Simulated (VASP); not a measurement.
Computed with revPBE GGA, VASP's PBE PAW potentials (set 64) (plane waves; VASP).

A VASP calculation is set up with these files.

### POSCAR
```
V
1
   -1.5067819843     1.5067819843     1.5067819843
    1.5067819843    -1.5067819843     1.5067819843
    1.5067819843     1.5067819843    -1.5067819843
V
1
Direct
  0.0000000000   0.0000000000   0.0000000000
```

**INCAR**
```
ISMEAR = 0
LORBIT = 11   ! lm-projected
GGA = RE   ! revPBE
ALGO = Normal
LWAVE = .False.
ICHARG = 11   ! fixed density
EDIFF = 1E-7   ! SCF stop (eV)
LREAL = .False.
SIGMA = 0.05   ! width (eV)
NELM = 100
SYSTEM = V
ENCUT = 520
LASPH = .True.
LMAXMIX = 4   ! l cut-off of mixed one-centre charges
PREC = Accurate
LCHARG = .False.
```

KPOINTS:
```
k-points along high-symmetry lines
15
Line-mode
Reciprocal
  0.000000   0.000000   0.000000 ! GAMMA
  0.500000  -0.500000   0.500000 ! H

  0.500000  -0.500000   0.500000 ! H
  0.000000   0.000000   0.500000 ! N

  0.000000   0.000000   0.500000 ! N
  0.000000   0.000000   0.000000 ! GAMMA

  0.000000   0.000000   0.000000 ! GAMMA
  0.250000   0.250000   0.250000 ! P

  0.250000   0.250000   0.250000 ! P
  0.500000  -0.500000   0.500000 ! H

  0.250000   0.250000   0.250000 ! P
  0.000000   0.000000   0.500000 ! N
```

POTCAR, in this order: V_sv (PBE.64 set). Program: vasp_std. Read from the step before: CHGCAR.

What VASP printed:

File OUTCAR:
```
 ion  position               nearest neighbor table
   1  0.000  0.000  0.000-
  LATTYP: Found a body centered cubic cell.
 ALAT       =     3.0135639686
 Subroutine PRICEL returns:
 Original cell was already a primitive cell.
 Subroutine GETGRP returns: Found 48 space group operations
The static configuration has the point symmetry O_h .
The dynamic configuration has the point symmetry O_h .
 Subroutine INISYM returns: Found 48 space group operations
   k-points           NKPTS =     90   k-points in BZ     NKDIM =     90   number of bands    NBANDS=     10
   number of dos      NEDOS =    301   number of ions     NIONS =      1
   total plane-waves  NPLWV =   8000
   dimension x,y,z NGX =    20 NGY =   20 NGZ =   20
   dimension x,y,z NGXF=    40 NGYF=   40 NGZF=   40
   ions per type =               1
   PREC   = accura    normal or accurate (medium, high low for compatibility)
   ISTART =      0    job   : 0-new  1-cont  2-samecut
   ICHARG =     11    charge: 1-file 2-atom 10-const
   ISPIN  =      1    spin polarized calculation?
   LNONCOLLINEAR =      F non collinear calculations
   LSORBIT =      F    spin-orbit coupling
   INIWAV =      1    electr: 0-lowe 1-rand  2-diag
   ENCUT  =  520.0 eV  38.22 Ry    6.18 a.u.   4.85  4.85  4.85*2*pi/ulx,y,z
   NELM   =    100;   NELMIN=  2; NELMDL= -5     # of ELM steps
   EDIFF  = 0.1E-06   stopping-criterion for ELM
   LREAL  =      F    real-space projection
   NLSPLINE    = F    spline interpolate recip. space projectors
   LMAXMIX     =    4 max onsite mixed and CHGCAR
   VOSKOWN=      0    Vosko Wilk Nusair interpolation
   EDIFFG = 0.1E-05   stopping-criterion for IOM
   NSW    =      0    number of steps for IOM
   NBLOCK =      1;   KBLOCK =      1    inner block; outer block
   IBRION =     -1    ionic relax: 0-MD 1-quasi-New 2-CG
   NFREE  =      0    steps in history (QN), initial steepest desc. (CG)
   ISIF   =      2    stress and relaxation
   ISYM   =      2    0-nonsym 1-usesym 2-fastsym
   TEIN   =    0.0    initial temperature
   TEBEG  =    0.0;   TEEND  =   0.0 temperature during run
   SMASS  =  -3.00    Nose mass-parameter (am)
   PSTRESS=    0.0 pullay stress
   NELECT =      13.0000    total number of electrons
   EFERMI =   0.00;   METHOD = LEGACY
   ISMEAR =     0;   SIGMA  =   0.05  broadening in eV -4-tet -1-fermi 0-gaus
   IALGO  =     38    algorithm
   LDIAG  =      T    sub-space diagonalisation (order eigenvalues)
   IMIX   =      4    mixing-type and parameters
     AMIX     =   0.40;   BMIX     =  1.00
     AMIX_MAG =   1.60;   BMIX_MAG =  1.00
     AMIN     =   0.10
   GGA     = RE    functional components
   VOSKOWN =     0    Vosko Wilk Nusair interpolation
   LHFCALC =     F    Hartree Fock is set to
   LHFONE  =     F    Hartree Fock one center treatment
   AEXX    =    0.0000 exact exchange contribution
   IVDW    =     0    specifies the selected vdW correction
   LEPSILON=     F    determine dielectric tensor
   LRPA    =     F    only Hartree local field effects (RPA)
  energy-cutoff  :      520.00
  volume of cell :       13.68
      direct lattice vectors                 reciprocal lattice vectors
    -1.506781984  1.506781984  1.506781984     0.000000000  0.331833009  0.331833009
     1.506781984 -1.506781984  1.506781984     0.331833009  0.000000000  0.331833009
     1.506781984  1.506781984 -1.506781984     0.331833009  0.331833009  0.000000000
 k-point     1 :   0.0000 0.0000 0.0000  plane waves:     369
 k-point     2 :   0.0357-0.0357 0.0357  plane waves:     369
 k-point     3 :   0.0714-0.0714 0.0714  plane waves:     365
 k-point     4 :   0.1071-0.1071 0.1071  plane waves:     365
 k-point     5 :   0.1429-0.1429 0.1429  plane waves:     369
 k-point     6 :   0.1786-0.1786 0.1786  plane waves:     365
 k-point     7 :   0.2143-0.2143 0.2143  plane waves:     366
 k-point     8 :   0.2500-0.2500 0.2500  plane waves:     378
 k-point     9 :   0.2857-0.2857 0.2857  plane waves:     366
 k-point    10 :   0.3214-0.3214 0.3214  plane waves:     370
 k-point    11 :   0.3571-0.3571 0.3571  plane waves:     378
...
```

OSZICAR:
```
       N       E                     dE             d eps       ncg     rms          rms(c)
DAV:   1     0.877313110911E+02    0.87731E+02   -0.74840E+03  1800   0.143E+03
DAV:   2    -0.788897801450E+01   -0.95620E+02   -0.93462E+02  1842   0.369E+02
DAV:   3    -0.944541800816E+01   -0.15564E+01   -0.15188E+01  1866   0.538E+01
DAV:   4    -0.945565803734E+01   -0.10240E-01   -0.10231E-01  1876   0.464E+00
DAV:   5    -0.945576900893E+01   -0.11097E-03   -0.11097E-03  1876   0.490E-01
DAV:   6    -0.945577153017E+01   -0.25212E-05   -0.25220E-05  1862   0.692E-02
DAV:   7    -0.945577160786E+01   -0.77684E-07   -0.77325E-07  1802   0.108E-02
   1 F= -.94557716E+01 E0= -.94521788E+01  d E =-.718562E-02
```

**OUTCAR**
```
 val. band max:        9.9894542504   @ k =   0.1429  -0.1429   0.1429

 cond. band min:       9.9944906051   @ k =   0.0357  -0.0357   0.0357



 k-point     1 :       0.0000    0.0000    0.0000
  band No.  band energies     occupation
      1     -54.2536      2.00000
      2     -27.5291      2.00000
      3     -27.5291      2.00000
      4     -27.5291      2.00000
      5       3.0336      2.00000
      6      10.0016      0.83426
      7      10.0016      0.83423
      8      10.0016      0.83422
      9      11.9740      0.00000
     10      11.9740      0.00000

 k-point     2 :       0.0357   -0.0357    0.0357
  band No.  band energies     occupation
      1     -54.2491      2.00000
      2     -27.5446      2.00000
      3     -27.5359      2.00000
      4     -27.5359      2.00000
      5       3.1356      2.00000
      6       9.9945      0.99436
      7       9.9945      0.99433
      8      10.0376      0.21992
      9      11.8936      0.00000
     10      12.0041      0.00000

 k-point     3 :       0.0714   -0.0714    0.0714
  band No.  band energies     occupation
      1     -54.2358      2.00000
      2     -27.5889      2.00000
      3     -27.5561      2.00000
      4     -27.5561      2.00000
      5       3.4355      2.00000
      6       9.9788      1.33867
      7       9.9788      1.33864
      8      10.1443      0.00002
      9      11.6586      0.00000
     10      12.0907      0.00000

 k-point     4 :       0.1071   -0.1071    0.1071
  band No.  band energies     occupation
      1     -54.2146      2.00000
      2     -27.6564      2.00000
      3     -27.5889      2.00000
      4     -27.5889      2.00000
      5       3.9151      2.00000
      6       9.9700      1.50728
      7       9.9700      1.50726
      8      10.3180      0.00000
      9      11.2870      0.00000
     10      12.2230      0.00000

 k-point     5 :       0.1429   -0.1429    0.1429
  band No.  band energies     occupation
...
```

The density is held fixed in this step, so its total energy and stress have no physical meaning. The occupations are filled over the points of the path alone, not over a uniform mesh, so they don't give the true Fermi level. The printed band edges are no gap either: bcc V is a metal.

The compound is V in the bcc structure. It was relaxed first. The run is not spin-polarised, so no magnetic state was tried.
